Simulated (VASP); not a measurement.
VASP runs on Zr (hcp) share one base input (PBE GGA, plane waves, VASP's PBE PAW potentials (set 64)) and change the settings named in each case.

**POSCAR**
```
Zr
1
    1.6034680000    -2.8742830000     0.0000000000
    1.6034680000     2.8742830000     0.0000000000
    0.0000000000     0.0000000000     5.0721960000
Zr
2
Direct
  0.3333330000   0.6666670000   0.2500000000
  0.6775980000   0.3442640000   0.7500000000
```

INCAR:
```
ALGO  =  Normal
EDIFF  =  1E-6
ENCUT  =  400
GGA  =  PE
ISIF  =  2
ISMEAR  =  1
LASPH  =  .TRUE.
LCHARG  =  .FALSE.
LMAXMIX  =  4
LREAL  =  .FALSE.
LWAVE  =  .FALSE.
NELM  =  100
PREC  =  Accurate
SIGMA  =  0.1
SYSTEM  =  Zr
```

**KPOINTS**
```
Automatic mesh
0
Gamma
12 12 7
0 0 0
```

POTCAR, in this order: Zr_sv (PBE.64 set). Program: vasp_std.

```
change        pressure (GPa)  electronic steps
------------  --------------  ----------------
base run                0.05                12
EDIFF = 1E-2           -1.85                 8
EDIFF = 1E-3            0.22                 9
EDIFF = 1E-4           -0.03                10
EDIFF = 1E-5            0.10                11
```

Left out are runs that ran out of time, are held back, or changed the cell or the kind of run, fixed moments of cells without a moment, rows past the twelfth, gaps on odd meshes, pressures of charged cells and columns that move by less than the noise.

The compound is Zr in the hcp structure. The cell was not relaxed at this level, it is distorted from the ideal structure.
